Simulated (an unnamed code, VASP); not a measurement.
# BeInCl3 in two plane-wave programs, part 3 of 3

One calculation is typed for both programs; each brings its own data sets. How far apart do they land? The cell is generated by rule, not measured, and may not be a known phase. The cell is taken from a series of runs on this material, whose earlier steps may have relaxed, scaled, displaced or heated it; both programs get it as it stands.

VASP 6.6.1 and the unnamed code.

So far: The structure; the unnamed code: zone-centre phonons, PBEsol; VASP: zone-centre phonons, PBEsol.

### Step 3. VASP: zone-centre phonons, PBEsol (continued)

Level of this step: PBEsol; plane waves and PAW (In_d, Be, Cl); invented cell (VASP).

Numbers of over 12 decimals in the logs are rounded to 6 here.

From OUTCAR (step 3):

```text
ion  position               nearest neighbor table
   1  0.000  0.998  0.998-   3 3.07   4 3.07   3 3.07   4 3.07
   2  0.500  0.602  0.602-   3 1.99   4 1.99   5 2.08   5 2.08
   3  0.500  0.558  0.940-   2 1.99   1 3.07   1 3.07
   4  0.500  0.940  0.558-   2 1.99   1 3.07   1 3.07
   5  0.000  0.453  0.453-   2 2.08   2 2.08

  LATTYP: Found a base centered orthorhombic cell.
 ALAT       =     7.9195797660
 B/A-ratio  =     1.0689688739
 C/A-ratio  =     0.4319153344

 Subroutine GETGRP returns: Found  4 space group operations
 (whereof  4 operations were pure point group operations)

The static configuration has the point symmetry C_2v.

 Found     35 irreducible k-points:

   k-points           NKPTS =     35   k-points in BZ     NKDIM =     35   number of bands    NBANDS=     24

   dimension x,y,z NGX =    28 NGY =   48 NGZ =   48
   dimension x,y,z NGXF=    56 NGYF=   96 NGZF=   96

   ENCUT  =  600.0 eV  44.10 Ry    6.64 a.u.   6.83 11.58 11.58*2*pi/ulx,y,z

   NELECT =      36.0000    total number of electrons

 k-points in reciprocal lattice and weights: Automatic mesh
   0.00000000  0.00000000  0.00000000       0.008
   0.12500000  0.00000000  0.00000000       0.016
   0.25000000  0.00000000  0.00000000       0.016
   0.37500000  0.00000000  0.00000000       0.016
   0.50000000  0.00000000  0.00000000       0.008
   0.00000000  0.25000000  0.00000000       0.031
   0.12500000  0.25000000  0.00000000       0.062
   0.25000000  0.25000000  0.00000000       0.062
   0.37500000  0.25000000  0.00000000       0.062
[...]
0.37500000  0.50000000  0.50000000       0.016
   0.50000000  0.50000000  0.50000000       0.008

 average (electrostatic) potential at core
       1 -97.4202       2 -36.8736       3 -92.4293       4 -92.4293       5 -92.7768

  Total        0.0147405      0.0400748      0.0270336      0.0000000      0.0000000      0.0000000
  in kB        0.2059594      0.5599411      0.3777237      0.0000000      0.0000000      0.0000000
  external PRESSURE =       0.3812081 kB  Pullay stress =       0.0000000 kB

  energy-cutoff  :      600.00
  volume of cell :      114.67
[...]
2     0.00000    -1.41886     0.39375
    3     0.00000     0.21783    -1.43049
 ion    5
    1    -1.61532     0.00000     0.00000
    2     0.00000    -0.37553     0.00000
    3     0.00000     0.00000    -1.07039

 Eigenvectors and eigenvalues of the dynamical matrix
 ----------------------------------------------------

   1 f  =   17.881886 THz   112.355203 2PiTHz  596.475509 cm-1    73.953505 meV
             X         Y         Z           dx          dy          dz
      0.000000  0.000000  7.902334    -0.000000   -0.000000   -0.017884
      1.710294  0.000000  4.770354     0.000000   -0.000000    0.944727
      1.710294 -1.616684  5.929807     0.000000    0.138708   -0.125824
      1.710294  1.616684  5.929807     0.000000   -0.138708   -0.125824
      0.000000  0.000000  3.588728    -0.000000   -0.000000   -0.192426

   2 f  =   17.560800 THz   110.337760 2PiTHz  585.765233 cm-1    72.625600 meV
             X         Y         Z           dx          dy          dz
      0.000000  0.000000  7.902334     0.000000   -0.019625    0.000000
      1.710294  0.000000  4.770354     0.000000   -0.925622   -0.000000
      1.710294 -1.616684  5.929807    -0.000000    0.239128   -0.118131
      1.710294  1.616684  5.929807    -0.000000    0.239128    0.118131
      0.000000  0.000000  3.588728     0.000000    0.023757   -0.000000

   3 f  =   11.872067 THz    74.594396 2PiTHz  396.009526 cm-1    49.098901 meV
             X         Y         Z           dx          dy          dz
      0.000000  0.000000  7.902334     0.003515   -0.000000    0.000000
      1.710294  0.000000  4.770354    -0.914800   -0.000000    0.000000
      1.710294 -1.616684  5.929807     0.026096   -0.000000    0.000000
      1.710294  1.616684  5.929807     0.026096    0.000000   -0.000000
      0.000000  0.000000  3.588728     0.402202    0.000000    0.000000

   4 f  =    8.916614 THz    56.024736 2PiTHz  297.426219 cm-1    36.876135 meV
             X         Y         Z           dx          dy          dz
      0.000000  0.000000  7.902334     0.000000    0.000000    0.015434
      1.710294  0.000000  4.770354    -0.000000   -0.000000   -0.098858
      1.710294 -1.616684  5.929807     0.000000    0.489184   -0.284796
      1.710294  1.616684  5.929807     0.000000   -0.489184   -0.284796
      0.000000  0.000000  3.588728    -0.000000    0.000000    0.590906

   5 f  =    6.032509 THz    37.903371 2PiTHz  201.222835 cm-1    24.948441 meV
             X         Y         Z           dx          dy          dz
      0.000000  0.000000  7.902334    -0.000000   -0.010542   -0.000000
      1.710294  0.000000  4.770354    -0.000000   -0.229803   -0.000000
      1.710294 -1.616684  5.929807     0.000000   -0.250840    0.457263
      1.710294  1.616684  5.929807     0.000000   -0.250840   -0.457263
      0.000000  0.000000  3.588728    -0.000000    0.634870   -0.000000

   6 f  =    5.379467 THz    33.800188 2PiTHz  179.439704 cm-1    22.247678 meV
             X         Y         Z           dx          dy          dz
      0.000000  0.000000  7.902334     0.000000    0.000000   -0.047780
      1.710294  0.000000  4.770354     0.000000    0.000000   -0.158912
      1.710294 -1.616684  5.929807    -0.000000    0.490702    0.338727
      1.710294  1.616684  5.929807    -0.000000   -0.490702    0.338727
      0.000000  0.000000  3.588728     0.000000   -0.000000   -0.511288

   7 f  =    4.705914 THz    29.568131 2PiTHz  156.972404 cm-1    19.462089 meV
             X         Y         Z           dx          dy          dz
      0.000000  0.000000  7.902334     0.008420    0.000000    0.000000
      1.710294  0.000000  4.770354     0.292573   -0.000000    0.000000
      1.710294 -1.616684  5.929807    -0.442642   -0.000000    0.000000
      1.710294  1.616684  5.929807    -0.442642   -0.000000   -0.000000
      0.000000  0.000000  3.588728     0.722818    0.000000    0.000000

   8 f  =    2.606967 THz    16.380056 2PiTHz   86.959052 cm-1    10.781544 meV
             X         Y         Z           dx          dy          dz
      0.000000  0.000000  7.902334     0.000000   -0.000000   -0.000000
      1.710294  0.000000  4.770354    -0.000000    0.000000    0.000000
      1.710294 -1.616684  5.929807     0.707107    0.000000    0.000000
      1.710294  1.616684  5.929807    -0.707107    0.000000   -0.000000
      0.000000  0.000000  3.588728    -0.000000    0.000000    0.000000

   9 f  =    2.347896 THz    14.752267 2PiTHz   78.317388 cm-1     9.710114 meV
             X         Y         Z           dx          dy          dz
      0.000000  0.000000  7.902334    -0.000000    0.000000    0.704178
      1.710294  0.000000  4.770354    -0.000000    0.000000   -0.183063
      1.710294 -1.616684  5.929807     0.000000    0.025901   -0.367551
      1.710294  1.616684  5.929807    -0.000000   -0.025901   -0.367551
      0.000000  0.000000  3.588728     0.000000    0.000000   -0.446196

  10 f  =    1.750575 THz    10.999186 2PiTHz   58.392893 cm-1     7.239793 meV
             X         Y         Z           dx          dy          dz
      0.000000  0.000000  7.902334    -0.000000    0.418507   -0.000000
      1.710294  0.000000  4.770354     0.000000   -0.128727   -0.000000
      1.710294 -1.616684  5.929807     0.000000   -0.451048   -0.422155
      1.710294  1.616684  5.929807     0.000000   -0.451048    0.422155
      0.000000  0.000000  3.588728     0.000000    0.212044   -0.000000

  11 f  =    0.971512 THz     6.104193 2PiTHz   32.406166 cm-1     4.017851 meV
             X         Y         Z           dx          dy          dz
      0.000000  0.000000  7.902334     0.700287    0.000000   -0.000000
      1.710294  0.000000  4.770354    -0.198248    0.000000   -0.000000
      1.710294 -1.616684  5.929807    -0.390628    0.000000   -0.000000
      1.710294  1.616684  5.929807    -0.390628    0.000000    0.000000
      0.000000  0.000000  3.588728    -0.406342    0.000000   -0.000000

  12 f  =    0.227807 THz     1.431353 2PiTHz    7.598822 cm-1     0.942133 meV
             X         Y         Z           dx          dy          dz
      0.000000  0.000000  7.902334     0.000000   -0.667937   -0.000000
      1.710294  0.000000  4.770354     0.000000    0.155412   -0.000000
      1.710294 -1.616684  5.929807     0.000000    0.091749   -0.310812
      1.710294  1.616684  5.929807     0.000000    0.091749    0.310812
      0.000000  0.000000  3.588728     0.000000    0.565387   -0.000000

  13 f/i=    0.006439 THz     0.040455 2PiTHz    0.214767 cm-1     0.026628 meV
             X         Y         Z           dx          dy          dz
      0.000000  0.000000  7.902334    -0.000000    0.000000   -0.708020
      1.710294  0.000000  4.770354    -0.000000    0.000000   -0.197364
      1.710294 -1.616684  5.929807    -0.000000   -0.000194   -0.391446
      1.710294  1.616684  5.929807    -0.000000    0.000194   -0.391446
      0.000000  0.000000  3.588728    -0.000000    0.000000   -0.391530

  14 f/i=    0.010702 THz     0.067243 2PiTHz    0.356983 cm-1     0.044260 meV
             X         Y         Z           dx          dy          dz
      0.000000  0.000000  7.902334     0.713803   -0.000000   -0.000000
      1.710294  0.000000  4.770354     0.195549   -0.000000   -0.000000
      1.710294 -1.616684  5.929807     0.388325   -0.000000   -0.000000
      1.710294  1.616684  5.929807     0.388325   -0.000000   -0.000000
      0.000000  0.000000  3.588728     0.388142   -0.000000   -0.000000

  15 f/i=    0.034128 THz     0.214432 2PiTHz    1.138384 cm-1     0.141142 meV
             X         Y         Z           dx          dy          dz
      0.000000  0.000000  7.902334    -0.000000   -0.614992   -0.000000
      1.710294  0.000000  4.770354    -0.000000   -0.222915   -0.000000
      1.710294 -1.616684  5.929807    -0.000000   -0.409921    0.046222
      1.710294  1.616684  5.929807    -0.000000   -0.409921   -0.046222
      0.000000  0.000000  3.588728    -0.000000   -0.481405   -0.000000

 MACROSCOPIC STATIC DIELECTRIC TENSOR IONIC CONTRIBUTION
 ------------------------------------------------------
          31.328946     0.000000     0.000000
           0.000000    56.031697     0.000000
           0.000000     0.000000     7.366801
 ------------------------------------------------------

 ELASTIC MODULI CONTR FROM IONIC RELAXATION (kBar)
 Direction    XX          YY          ZZ          XY          YZ          ZX
 --------------------------------------------------------------------------------
 XX        -106.2040    -36.8624   -178.7321     -0.0000      0.0000     -0.0000
 YY         -36.8624   -649.0356   -275.9500     -0.0000     -0.0000      0.0000
 ZZ        -178.7321   -275.9500   -448.3599     -0.0000      0.0000     -0.0000
 XY          -0.0000     -0.0000     -0.0000    -35.8642     -0.0000      0.0000
 YZ           0.0000      0.0000      0.0000     -0.0000   -656.0338     -0.0000
 ZX          -0.0000      0.0000     -0.0000      0.0000     -0.0000   -177.0505
 --------------------------------------------------------------------------------

 PIEZOELECTRIC TENSOR IONIC CONTR  for field in x, y, z        (C/m^2)
          XX          YY          ZZ          XY          YZ          ZX
  --------------------------------------------------------------------------------
  x    -0.00000     0.00000    -0.00000     0.00000     0.00000    -1.03253
  y    -0.00000     0.00000    -0.00000     0.00000     2.06722     0.00000
  z    -0.42674    -0.57376    -1.03786    -0.00000     0.00000    -0.00000
```

The dielectric response converges more slowly with the mesh than energies do, so tensor and charges may still move on a finer one.

### Step 4. Side by side

Known differences besides the potentials themselves: fixed occupations in the unnamed code, narrow Gaussian smearing in VASP; VASP's response is taken on the typed mesh, the unnamed code refines its own for the field response alone; the cutoff is 420 eV in the unnamed code and 600 eV in VASP; the unnamed code makes its cores anew for this functional, VASP keeps those of its PBE data sets. Total energies have different zeros and are not compared.

The two programs side by side:

```csv
quantity,unnamed code,VASP,difference
ε∞ xx,5.53,5.78,-4.24 %
ε∞ yy,3.95,3.96,-0.36 %
ε∞ zz,4.18,4.19,-0.36 %
Born charge of In1 (mean of the diagonal) (e),2.05,2.04,+0.01
Born charge of Be2 (mean of the diagonal) (e),1.66,1.66,0.00
Born charge of Cl3 (mean of the diagonal) (e),-1.34,-1.34,0.00
optical mode 1 (cm⁻¹),10.0,7.6,+2.4
optical mode 2 (cm⁻¹),32.9,32.4,+0.5
optical mode 3 (cm⁻¹),58.0,58.4,-0.67 %
optical mode 4 (cm⁻¹),78.2,78.3,-0.16 %
optical mode 5 (cm⁻¹),87.4,87.0,+0.54 %
optical mode 6 (cm⁻¹),157.3,157.0,+0.20 %
optical mode 7 (cm⁻¹),179.4,179.4,+0.01 %
optical mode 8 (cm⁻¹),201.3,201.2,+0.05 %
optical mode 9 (cm⁻¹),297.3,297.4,-0.05 %
optical mode 10 (cm⁻¹),394.5,396.0,-0.38 %
optical mode 11 (cm⁻¹),584.7,585.8,-0.19 %
optical mode 12 (cm⁻¹),595.6,596.5,-0.14 %
```

Modes are paired by rising frequency, not by their patterns, so a pair may set unlike modes beside each other; they are those without the splitting of longitudinal modes.

### Step 5. What came out

* r.m.s. difference of the optical zone-centre modes, each program's sorted by frequency (zone-centre phonons, PBEsol): 0.95 cm⁻¹
* difference in ε∞ xx (zone-centre phonons, PBEsol): -4.2 %

The r.m.s. difference of the optical zone-centre modes, each program's sorted by frequency is 0.95 cm⁻¹ (zone-centre phonons, PBEsol). Among the rows given in per cent, the largest difference of the zone-centre phonons, PBEsol pair is in ε∞ xx, -4.2 %. 1 further pair of this series is not shown here. Such differences can come from data sets, numerical settings and the points named under the comparisons, not from the functional's error against experiment.

Measured cost of the runs behind these results (PBEsol, BeInCl3, 5 atoms, k-mesh 8×4×4), on shared hosts:

| program | run | cutoff | hardware | wall time |
| --- | --- | --- | --- | --- |
| VASP | DFPT phonons and dielectric response | 600 eV | 4 MPI ranks of Intel Xeon 6975P-C (Granite Rapids) | not given |
| unnamed code | DFPT phonons | 420 eV | 8 threads of Intel Xeon Platinum 8581C at 2.30GHz (Emerald Rapids) | 26 s |

[Lines on the potential files, build, host, timing and source positions are cut from VASP's logs without a mark.]

[Logs are printed without paths, hosts, clocks, repeated set-up lines and the standing remarks that a program may print on its own settings, such as how far it seeks lower states.]

[Hosts, paths, dates, database ids (printed as entryN), source tags and the programs' standing remarks are cut or masked in the printed files.]

[VASP runs that did not converge can be left out without a line of their own.]
